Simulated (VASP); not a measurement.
# Zr₆S₁₁: nudged elastic band

Zr₆S₁₁, defect, 17 atoms in the cell. PBE, nudged elastic band; PAW potentials Zr_sv, S (PBE set).

Path: a S atom hops into a neighbouring S vacancy; Moving images: 3; Charge of the cell: 2.

## Input

INCAR.step1:
```
SYSTEM = Zr6S11
PREC = Normal ; ENCUT = 300
EDIFF = 1E-6 ; ISMEAR = 0
SIGMA = 0.05 ; LREAL = .FALSE.
LASPH = .TRUE. ; NELM = 100
ALGO = Normal ; LWAVE = .FALSE.
LCHARG = .FALSE. ; ISYM = 0
NELECT = 136.0 ; IBRION = 2
NSW = 100 ; ISIF = 2
EDIFFG = -0.02 ; POTIM = 0.5
KPAR = 6
```

INCAR.step3, as INCAR.step1 but for:
```
- IBRION = 2
- ISIF = 2
- EDIFFG = -0.02
- POTIM = 0.5
- KPAR = 6
+ IBRION = 1
+ POTIM = 0.3
+ EDIFFG = -0.05
+ SPRING = -5
+ IMAGES = 3
+ KPAR = 2
```

KPOINTS:
```
k-points
0
Gamma
  2 2 3
```

00/POSCAR:
```
Zr6S11
1.0
    7.3827650996      0.0000000000      0.0000000000
   -5.5370738247      9.5904931896      0.0000000000
    0.0000000000      0.0000000000      6.0410770100
Zr S
6 11
Direct
    0.9754348852      0.9720691250      0.9658241076
    0.9883583622      0.3437899422      0.9635492808
    0.0130267944      0.6745942619      0.0424018958
    0.5033219726      0.0030489310      0.9999028220
    0.5330593035      0.3480813445      0.9694056098
    0.4909686152      0.6618111806      0.0243327843
    0.1566567027      0.5398432819      0.2502333467
    0.1643734281      0.8995513239      0.2447635367
    0.6777214271      0.2324233529      0.2243132548
    0.6560618417      0.5425403979      0.2477790667
    0.6777102088      0.8943920939      0.2376704638
    0.3264460592      0.1162339516      0.7754980775
    0.3339626128      0.4438899013      0.7667545304
    0.3261986977      0.7729491880      0.7815790151
    0.8403513633      0.1133371621      0.7642900091
    0.8465561738      0.4601963781      0.7408292583
    0.8231248849      0.7590259610      0.7629629705
```

01/POSCAR:
```
Zr6S11
1.0
    7.3827650996      0.0000000000      0.0000000000
   -5.5370738247      9.5904931896      0.0000000000
    0.0000000000      0.0000000000      6.0410770100
Zr S
6 11
Direct
    0.9623235318      0.9668284062      0.9799055970
    0.9930037028      0.3383248025      0.9656549339
    0.0149517548      0.6718461100      0.0168744283
    0.5096573009     -0.0031260981      1.0035990396
    0.5442006887      0.3587820280      0.9837720864
    0.4921730870      0.6593147743     -0.0012458160
    0.1638872351      0.5436936494      0.2341193183
    0.1666498851      0.8931697186      0.2369072726
    0.6780656360      0.2278652533      0.2221881807
    0.6651317200      0.5503505036      0.2387138437
    0.6722785464      0.8863492905      0.2374602743
    0.2904946734      0.1401762342      0.8756866723
    0.3373052797      0.4415815119      0.7547473583
    0.3333973438      0.7763960920      0.7649063811
    0.8351305205      0.1080395676      0.7587856714
    0.8443446584      0.4534046150      0.7386306785
    0.8303377685      0.7647813188      0.7513841095
```

02/POSCAR:
```
Zr6S11
1.0
    7.3827650996      0.0000000000      0.0000000000
   -5.5370738247      9.5904931896      0.0000000000
    0.0000000000      0.0000000000      6.0410770100
Zr S
6 11
Direct
    0.9549652527      0.9614929950      0.9840673535
    0.9966051893      0.3341320778      0.9672190077
    0.0166366795      0.6696530280     -0.0049826479
    0.5131987210     -0.0073346987      1.0047919650
    0.5548386304      0.3653043647      0.9879435773
    0.4931673135      0.6571443638     -0.0230074835
    0.1702496547      0.5470797892      0.2208363168
    0.1691666622      0.8878305280      0.2283733785
    0.6781887809      0.2236364804      0.2187311538
    0.6727709048      0.5568997366      0.2306496519
    0.6678827744      0.8796147845      0.2363385814
    0.2549019292      0.1633986974      0.9860055133
    0.3406371101      0.4389666139      0.7436371512
    0.3395544930      0.7797178631      0.7511739347
    0.8316151597      0.1031609470      0.7532798365
    0.8419208896      0.4471823123      0.7356720709
    0.8370331881      0.7698978948      0.7413606689
```

03/POSCAR:
```
Zr6S11
1.0
    7.3827650996      0.0000000000      0.0000000000
   -5.5370738247      9.5904931896      0.0000000000
    0.0000000000      0.0000000000      6.0410770100
Zr S
6 11
Direct
    0.9656031793      0.9680153547      0.9882388987
    1.0001466112      0.3299234727      0.9684118205
    0.0176308603      0.6674825941     -0.0267442711
    0.5168002079     -0.0115274217      1.0063561492
    0.5474803479      0.3599689248      0.9921052896
    0.4948522825      0.6549513055     -0.0448646067
    0.1764068081      0.5504015256      0.2071037885
    0.1724984707      0.8852156485      0.2172632082
    0.6746734808      0.2187578897      0.2132253210
    0.6794662899      0.5620162905      0.2206261545
    0.6654590066      0.8733924543      0.2333799943
    0.2193091987      0.1866211769      1.0963243404
    0.3431539096      0.4336273999      0.7351032297
    0.3459169086      0.7831040377      0.7378910130
    0.8317382459      0.0989321429      0.7498228110
    0.8375251201      0.4404478346      0.7345503568
    0.8446724049      0.7764471469      0.7332965324
```

04/POSCAR:
```
Zr6S11
1.0
    7.3827650996      0.0000000000      0.0000000000
   -5.5370738247      9.5904931896      0.0000000000
    0.0000000000      0.0000000000      6.0410770100
Zr S
6 11
Direct
    0.9767445352      0.9787160493      1.0026054195
    1.0064819511      0.3237484317      0.9721079132
    0.0188352837      0.6649861619     -0.0523228170
    0.5214455466     -0.0169925608      1.0084619299
    0.5343689872      0.3547281778      1.0061867372
    0.4967772968      0.6522031850     -0.0703921270
    0.1836054587      0.5538483871      0.1904310610
    0.1758411083      0.8829072733      0.2052560808
    0.6694527121      0.2134603301      0.2077209854
    0.6866791319      0.5677716244      0.2090472310
    0.6632475008      0.8666006651      0.2311814711
    0.1833578364      0.2105634952      1.1965129064
    0.3454303913      0.4272457737      0.7272469311
    0.3531474264      0.7869544441      0.7217770667
    0.8320823808      0.0943740055      0.7476977379
    0.8320934616      0.4324050643      0.7343401429
    0.8537423238      0.7842572703      0.7242313599
```

POSCAR.step1:
```
Zr6S11
1.0
    7.3827650996      0.0000000000      0.0000000000
   -5.5370738247      9.5904931896      0.0000000000
    0.0000000000      0.0000000000      6.0410770100
Zr S
6 11
Direct
    0.0000000000      0.0000000000      0.0000000000
    0.0000000000      0.3333333333      0.0000000000
    0.0000000000      0.6666666667      0.0000000000
    0.5000000000      0.0000000000      0.0000000000
    0.5000000000      0.3333333333      0.0000000000
    0.5000000000      0.6666666667      0.0000000000
    0.1666666666      0.5555555556      0.2379099700
    0.1666666666      0.8888888889      0.2379099700
    0.6666666666      0.2222222222      0.2379099700
    0.6666666666      0.5555555556      0.2379099700
    0.6666666666      0.8888888889      0.2379099700
    0.3333333334      0.1111111111      0.7620900300
    0.3333333334      0.4444444444      0.7620900300
    0.3333333333      0.7777777778      0.7620900300
    0.8333333333      0.1111111111      0.7620900300
    0.8333333333      0.4444444444      0.7620900300
    0.8333333333      0.7777777778      0.7620900300
```

POSCAR.step2:
```
Zr6S11
1.0
    7.3827650996      0.0000000000      0.0000000000
   -5.5370738247      9.5904931896      0.0000000000
    0.0000000000      0.0000000000      6.0410770100
Zr S
6 11
Direct
    0.0000000000      0.0000000000      0.0000000000
    0.0000000000      0.3333333333      0.0000000000
    0.0000000000      0.6666666667      0.0000000000
    0.5000000000      0.0000000000      0.0000000000
    0.5000000000      0.3333333333      0.0000000000
    0.5000000000      0.6666666667      0.0000000000
    0.1666666666      0.5555555556      0.2379099700
    0.1666666666      0.8888888889      0.2379099700
    0.6666666666      0.2222222222      0.2379099700
    0.6666666666      0.5555555556      0.2379099700
    0.6666666666      0.8888888889      0.2379099700
    0.1666666666      0.2222222222      1.2379099700
    0.3333333334      0.4444444444      0.7620900300
    0.3333333333      0.7777777778      0.7620900300
    0.8333333333      0.1111111111      0.7620900300
    0.8333333333      0.4444444444      0.7620900300
    0.8333333333      0.7777777778      0.7620900300
```

Commands (each step's output is kept before the next begins):
```
cat potpaw_PBE.64/Zr_sv/POTCAR potpaw_PBE.64/S/POTCAR > POTCAR
cp INCAR.step1 INCAR
cp POSCAR.step1 POSCAR
mpirun -np 6 vasp_std > vasp.out
cp POSCAR.step2 POSCAR
mpirun -np 6 vasp_std > vasp.out
# 00 and 04 hold the relaxed ends; the images between are interpolated (pair-distance (IDPP))
cp INCAR.step3 INCAR
mpirun -np 6 vasp_std > vasp.out
```

## Result

- Barrier (eV): 0.969
- Barrier of the reverse step (eV): 0.969
- Energy of the second end over the first (eV): 0.000
- Top of the path (share of its length): 0.50
- Length of the path (Å): 4.60
- Steps of the band: 26
- Ionic steps, all stages: 78
- Electronic steps, all stages: 1090

Energy along the relaxed band:

| Image | Distance along the path (Å) | Energy above the first end (eV) | Slope along the path (eV/Å) | Largest force across the path (eV/Å) |
|---|---|---|---|---|
| 0 | 0.000 | 0.000 | relaxed end |  |
| 1 | 1.151 | 0.316 | 0.549 | 0.049 |
| 2 | 2.300 | 0.969 | -0.002 | 0.039 |
| 3 | 3.448 | 0.316 | -0.550 | 0.049 |
| 4 | 4.600 | 0.000 | relaxed end |  |

The cell is ZrS2 (18 atoms) with one S atom missing.

The two ends have the same energy within 0.01 eV.

Limits: the cell holds 17 atoms, so the vacancy or interstitial meets its own images and the barrier isn't that of a lone defect; the cell is charged against a uniform background; the barrier compares two equally charged cells; the atom stays on the straight, symmetric line between the sites, so the barrier is an upper bound: a way around it wasn't tried.

VASP 6.6.1 took 1273 s on 6 cores (Intel Xeon Platinum 8488C (Sapphire Rapids)), a shared host.
